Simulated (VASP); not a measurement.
Calculation: PBE GGA, VASP's PBE PAW potentials (set 64) (plane waves; VASP).

A VASP calculation is set up with these files.

### POSCAR
```
BiSi63
1
   10.9370747000     0.0000000000     0.0000000000
    0.0000000000    10.9370747000     0.0000000000
    0.0000000000     0.0000000000    10.9370747000
Si Bi
63 1
Direct
  0.4999172409   0.9999332981   0.0003974033
  0.6255257829   0.1244333345   0.1246978011
  0.7499994006   0.2502072392   0.0009112776
  0.8755877977   0.3744680884   0.1245832454
  0.7500251893   0.0002720655   0.2500063017
  0.8756878348   0.1244591928   0.3744207845
  0.9999738930   0.9996784634   0.0001781583
  0.1258642370   0.1258376175   0.1258171936
  0.2502116898   0.2504033968   0.9997367045
  0.3744088193   0.3743348348   0.1255492493
  0.4999022489   0.4996595162   0.0002825247
  0.6257106437   0.6257201804   0.1251882663
  0.7499938549   0.7502383160   0.9995783390
  0.8742315624   0.8742062475   0.1258140601
  0.2501593995   0.9995050338   0.2500233418
  0.3744890065   0.1256295516   0.3744589851
  0.4997607497   0.2471254579   0.2467382652
  0.6423377070   0.3586220338   0.3582193119
  0.7536727841   0.5006277601   0.2463868922
  0.8748199294   0.6258233201   0.3744761512
  0.4999123453   0.9997766653   0.5002171607
  0.6256775804   0.1253375204   0.6256306078
  0.7536144616   0.2468220260   0.5007788512
  0.8748779106   0.3742641789   0.6257706075
  0.7499130316   0.9992781412   0.7497604416
  0.8741952643   0.1258214248   0.8741638383
  0.9998984703   0.4997357395   0.0004515935
  0.1244033626   0.6255777679   0.1245717762
  0.2499795171   0.7503594679   0.0009491089
  0.3743789114   0.8758225946   0.1245712633
  0.9995842044   0.2503781427   0.2499670492
  0.1254549257   0.3744329886   0.3743474265
  0.2467279323   0.4993770809   0.2465377817
  0.3582976435   0.6423144223   0.3580755186
  0.5007457965   0.7539344116   0.2463087664
  0.6257649439   0.8747469009   0.3745053697
  0.9998079535   0.9997175810   0.5001879550
  0.1243678803   0.1242912987   0.6254995058
  0.2464971330   0.2468211334   0.4997757397
  0.3565217989   0.3572719690   0.6437820081
  0.6420838827   0.6419853871   0.6425764290
  0.7533260464   0.7535059099   0.4998464317
  0.8754168121   0.8755820470   0.6255491554
  0.2501375363   0.0003231632   0.7498035869
  0.3744894780   0.1243956008   0.8757312026
  0.5006380478   0.2466797292   0.7536042604
  0.6257472957   0.3742283614   0.8750192652
  0.7537260498   0.4989490955   0.7536661177
  0.8757483678   0.6255670125   0.8757198016
  0.0005924780   0.7503340743   0.2499515542
  0.1244238312   0.8758576831   0.3743927658
  0.9999979472   0.4996454287   0.5001610377
  0.1251504256   0.6258454262   0.6256070368
  0.2465143099   0.7539025240   0.5007273355
  0.3743492542   0.8747672310   0.6257504154
  0.0006580167   0.2503178348   0.7498155033
  0.1242795737   0.3745403870   0.8759543256
  0.2460237981   0.5008679772   0.7539500267
  0.3743311784   0.6258935758   0.8750502265
  0.4993941001   0.7539113189   0.7536042803
  0.6255741389   0.8758353910   0.8757703609
  0.9993664461   0.7503007318   0.7497516296
  0.1258148544   0.8741976625   0.8741935243
  0.4991552925   0.4993640431   0.5011931005
```

KPOINTS:
```
Automatic
0
gamma
  1 1 1
```

INCAR:
```
# general
SYSTEM     = BiSi63
PREC       = Normal
ENCUT      = 400
LREAL      = Auto
LASPH      = T
ISYM       = 0
NELECT     = 259.0

# electronic loop
EDIFF      = 1E-6
NELM       = 100
NELMIN     = 4
ALGO       = Fast
LMAXMIX    = 4

# smearing
ISMEAR     = 0
SIGMA      = 0.05

# functional
GGA        = PE

# spin
ISPIN      = 2
MAGMOM     = 64*0.0156
NUPDOWN    = 1

# output
LWAVE      = T
LCHARG     = F
LORBIT     = 11

# other
LHYPERFINE = T
```

POTCAR, in this order: Si Bi (PBE.64 set). Program: vasp_gam. Read from the step before: WAVECAR.

The resulting files:

OUTCAR:
```
 ion  position               nearest neighbor table
   1  0.500  1.000  0.000-  30 2.36  61 2.36   2 2.36  45 2.37
   2  0.626  0.124  0.125-  17 2.34   5 2.36   3 2.36   1 2.36
   3  0.750  0.250  0.001-   4 2.36   2 2.36  47 2.36  26 2.37
   4  0.876  0.374  0.125-  19 2.34  31 2.36   3 2.36  27 2.36
   5  0.750  0.000  0.250-   2 2.36   6 2.36  36 2.36  14 2.36
   6  0.876  0.124  0.374-  23 2.34   5 2.36  31 2.36  37 2.37
   7  1.000  1.000  0.000-  14 2.38  63 2.38   8 2.38  26 2.39
   8  0.126  0.126  0.126-  15 2.37  31 2.37   9 2.37   7 2.38
   9  0.250  0.250  1.000-  57 2.36  10 2.36  45 2.36   8 2.37
  10  0.374  0.374  0.126-  33 2.36  17 2.36   9 2.36  11 2.37
  11  0.500  0.500  0.000-  10 2.37  47 2.38  12 2.38  59 2.38
  12  0.626  0.626  0.125-  19 2.36  35 2.36  13 2.36  11 2.38
  13  0.750  0.750  1.000-  61 2.36  49 2.36  12 2.36  14 2.36
  14  0.874  0.874  0.126-  50 2.36  13 2.36   5 2.36   7 2.38
  15  0.250  1.000  0.250-  30 2.36  51 2.36   8 2.37  16 2.37
  16  0.374  0.126  0.374-  17 2.37  39 2.37  15 2.37  21 2.38
  17  0.500  0.247  0.247-  18 2.32   2 2.34  10 2.36  16 2.37
  18  0.642  0.359  0.358-  19 2.32  17 2.32  23 2.33  64 2.70
  19  0.754  0.501  0.246-  18 2.32   4 2.34  12 2.36  20 2.36
  20  0.875  0.626  0.374-  19 2.36  42 2.37  50 2.37  52 2.38
  21  0.500  1.000  0.500-  55 2.37  36 2.38  22 2.38  16 2.38
  22  0.626  0.125  0.626-  23 2.36  25 2.36  46 2.36  21 2.38
  23  0.754  0.247  0.501-  18 2.33   6 2.34  24 2.36  22 2.36
  24  0.875  0.374  0.626-  23 2.36  56 2.36  48 2.36  52 2.37
  25  0.750  0.999  0.750-  43 2.36  61 2.36  22 2.36  26 2.37
  26  0.874  0.126  0.874-  25 2.37  56 2.37   3 2.37   7 2.39
  27  1.000  0.500  0.000-   4 2.36  57 2.36  28 2.36  49 2.37
  28  0.124  0.626  0.125-  33 2.34  50 2.36  29 2.36  27 2.36
  29  0.250  0.750  0.001-  30 2.36  28 2.36  59 2.37  63 2.37
  30  0.374  0.876  0.125-  35 2.34  15 2.36  29 2.36   1 2.36
  31  1.000  0.250  0.250-   4 2.36   6 2.36  32 2.36   8 2.37
  32  0.125  0.374  0.374-  33 2.36  39 2.36  31 2.36  52 2.38
  33  0.247  0.499  0.247-  34 2.33  28 2.34  10 2.36  32 2.36
  34  0.358  0.642  0.358-  35 2.33  54 2.33  33 2.33  64 2.70
  35  0.501  0.754  0.246-  34 2.33  30 2.34  36 2.36  12 2.36
  36  0.626  0.875  0.375-  35 2.36  42 2.36   5 2.36  21 2.38
  37  1.000  1.000  0.500-  43 2.36  51 2.36  38 2.36   6 2.37
  38  0.124  0.124  0.625-  39 2.34  44 2.36  56 2.36  37 2.36
  39  0.246  0.247  0.500-  40 2.32  38 2.34  32 2.36  16 2.37
...
```

File OSZICAR:
```
       N       E                     dE             d eps       ncg     rms          rms(c)
DAV:   1    -0.324881212896E+03   -0.32488E+03   -0.72156E-06   760   0.605E-03    0.222E-03
RMM:   2    -0.324881212828E+03    0.68052E-07   -0.16878E-06   397   0.256E-03    0.109E-03
RMM:   3    -0.324881212836E+03   -0.87857E-08   -0.71277E-07   429   0.144E-03    0.887E-04
RMM:   4    -0.324881212865E+03   -0.28638E-07   -0.21122E-07   337   0.823E-04
   1 F= -.32488121E+03 E0= -.32486423E+03  d E =-.339614E-01  mag=     1.0000
```

**OUTCAR**
```
------------------------ aborting loop because EDIFF is reached ----------------------------------------
  FORCE on cell =-STRESS in cart. coord.  units (eV):
  Direction    XX          YY          ZZ          XY          YZ          ZX
  --------------------------------------------------------------------------------------
  Total       31.2265046     31.3574338     31.3003191      0.0309536     -0.1014207     -0.0709512
  in kB       38.2411040     38.4014445     38.3314998      0.0379070     -0.1242034     -0.0868894
  external PRESSURE =      38.3246828 kB  Pullay stress =       0.0000000 kB
  volume of cell :     1308.29
      direct lattice vectors                 reciprocal lattice vectors
    10.937074700  0.000000000  0.000000000     0.091432127  0.000000000  0.000000000
     0.000000000 10.937074700  0.000000000     0.000000000  0.091432127  0.000000000
     0.000000000  0.000000000 10.937074700     0.000000000  0.000000000  0.091432127
 POSITION                                       TOTAL-FORCE (eV/Angst)
 -----------------------------------------------------------------------------------
      5.46763     10.93635      0.00435         0.006679     -0.005299      0.004344
      6.84142      1.36094      1.36383         0.015973     -0.000075     -0.006014
      8.20280      2.73654      0.00997        -0.003034      0.005316     -0.004047
      9.57637      4.09559      1.36258         0.001710     -0.015778     -0.001471
      8.20308      0.00298      2.73434        -0.003765     -0.014818     -0.001686
      9.57746      1.36122      4.09507        -0.000223      0.007124     -0.005946
     10.93679     10.93356      0.00195         0.006473     -0.002734      0.001587
      1.37659      1.37630      1.37607        -0.016620     -0.011063     -0.016727
      2.73658      2.73868     10.93420        -0.006463      0.004169      0.011847
      4.09494      4.09413      1.37314        -0.003315     -0.001772      0.009001
      5.46747      5.46481      0.00309         0.006730     -0.003235      0.003139
      6.84344      6.84355      1.36919        -0.000247      0.002849      0.014543
      8.20274      8.20541     10.93246        -0.002949      0.005133      0.013823
      9.56154      9.56126      1.37604         0.011972      0.012674     -0.013132
      2.73601     10.93166      2.73452        -0.004298      0.006281     -0.001530
      4.09581      1.37402      4.09549        -0.005780      0.006937     -0.003118
      5.46592      2.70283      2.69859         0.006615     -0.003407     -0.005017
      7.02530      3.92228      3.91787        -0.005704     -0.019082     -0.006184
      8.24298      5.47540      2.69475        -0.006553     -0.006494      0.001765
      9.56797      6.84468      4.09567        -0.011952      0.002971     -0.008124
      5.46758     10.93463      5.47091         0.007106      0.000407      0.006457
      6.84308      1.37083      6.84257        -0.000524      0.009756      0.005278
      8.24234      2.69951      5.47706        -0.002212      0.003325     -0.006045
      9.56861      4.09336      6.84410        -0.013225     -0.001018      0.001623
      8.20185     10.92918      8.20019        -0.003143      0.008395      0.002389
      9.56114      1.37612      9.56080         0.013579     -0.008785      0.015507
     10.93596      5.46565      0.00494         0.002276     -0.000531      0.003409
      1.36061      6.84199      1.36245        -0.003398      0.014089     -0.001065
      2.73404      8.20674      0.01038        -0.000222      0.008199     -0.003248
      4.09461      9.57894      1.36245        -0.011109     -0.003131      0.003323
     10.93253      2.73840      2.73391         0.014834      0.005487     -0.003484
      1.37211      4.09520      4.09427         0.007850     -0.004790     -0.002230
      2.69848      5.46172      2.69640        -0.007894      0.000089     -0.005162
      3.91873      7.02504      3.91630        -0.018465      0.006457     -0.010475
      5.47669      8.24584      2.69390        -0.001211      0.000285      0.001233
      6.84404      9.56717      4.09599         0.000207     -0.012448     -0.003817
     10.93497     10.93399      5.47059         0.004460     -0.001699      0.007736
      1.36022      1.35938      6.84113        -0.005846      0.002005      0.011118
      2.69596      2.69950      5.46608        -0.008686     -0.005425      0.009431
      3.89931      3.90751      7.04109         0.005580     -0.004627     -0.018180
      7.02252      7.02144      7.02791         0.007849      0.017130     -0.004648
      8.23918      8.24115      5.46686         0.001008      0.006191      0.003661
      9.57450      9.57631      6.84168         0.005517      0.006891      0.016123
      2.73577      0.00353      8.20066        -0.005264     -0.013210     -0.000444
      4.09582      1.36052      9.57794        -0.007339      0.003453     -0.000615
      5.47552      2.69795      8.24223         0.001955      0.000982     -0.000373
      6.84384      4.09296      9.57015         0.002740     -0.000279     -0.013468
      8.24356      5.45704      8.24290        -0.007026      0.003239     -0.006421
      9.57813      6.84187      9.57781        -0.000709      0.009448     -0.003058
      0.00648      8.20646      2.73374        -0.007165      0.003013      0.000673
      1.36083      9.57932      4.09476         0.001977     -0.002771     -0.006552
     10.93705      5.46466      5.47030         0.005232     -0.003626      0.007529
      1.36878      6.84492      6.84231         0.014991     -0.000265      0.002250
      2.69615      8.24549      5.47649        -0.004201      0.004072     -0.001244
      4.09429      9.56739      6.84388        -0.001906     -0.014065      0.001310
      0.00720      2.73774      8.20079        -0.003583      0.005776      0.003396
      1.35925      4.09638      9.58038        -0.006972     -0.014002     -0.000337
      2.69078      5.47803      8.24601         0.003660     -0.013148     -0.004627
      4.09409      6.84544      9.57049        -0.007306      0.004453     -0.014835
      5.46191      8.24558      8.24223         0.010284     -0.002698     -0.001913
      6.84195      9.57908      9.57837         0.009761      0.007850      0.005225
     10.93015      8.20610      8.20009         0.018115      0.000936      0.000888
      1.37605      9.56117      9.56112        -0.011399      0.013693      0.013449
      5.45930      5.46158      5.48159         0.014573     -0.008803      0.003176
 -----------------------------------------------------------------------------------
    total drift:                               -0.033930     -0.077005      0.054862
  FREE ENERGIE OF THE ION-ELECTRON SYSTEM (eV)
  ---------------------------------------------------
  free  energy   TOTEN  =      -324.8812128651 eV

  energy  without entropy=     -324.8472514655  energy(sigma->0) =     -324.86423217

 total charge

# of ion       s       p       d       tot
------------------------------------------
    1        0.756   0.953   0.000   1.709
    2        0.740   0.955   0.000   1.695
    3        0.739   0.949   0.000   1.688
    4        0.738   0.958   0.000   1.696
    5        0.739   0.949   0.000   1.688
    6        0.741   0.954   0.000   1.695
    7        0.742   0.940   0.000   1.682
    8        0.741   0.945   0.000   1.687
    9        0.739   0.949   0.000   1.688
   10        0.738   0.950   0.000   1.688
   11        0.744   0.943   0.000   1.688
   12        0.741   0.947   0.000   1.688
   13        0.739   0.949   0.000   1.688
   14        0.739   0.948   0.000   1.687
   15        0.739   0.949   0.000   1.688
   16        0.742   0.946   0.000   1.688
   17        0.738   0.959   0.000   1.697
   18        0.751   0.947   0.000   1.697
   19        0.738   0.960   0.000   1.698
   20        0.742   0.946   0.000   1.689
...
```
(Selected blocks of OUTCAR.)

The cell is charged, with a uniform compensating background.  The supercell is sampled at Γ alone, which is coarse: total energies, pressure and levels can be off, energies of defects by several tenths of an eV.

The cell is a supercell with a defect, built from Si (diamond): Bi_Si, charge -2. Bi is a shallow donor here, so the donor's electron and the two added ones fill conduction-band states spread over the cell: this isn't a bound charge state of the defect. The total energy and pressure also hold the spurious part from the charge and its background.
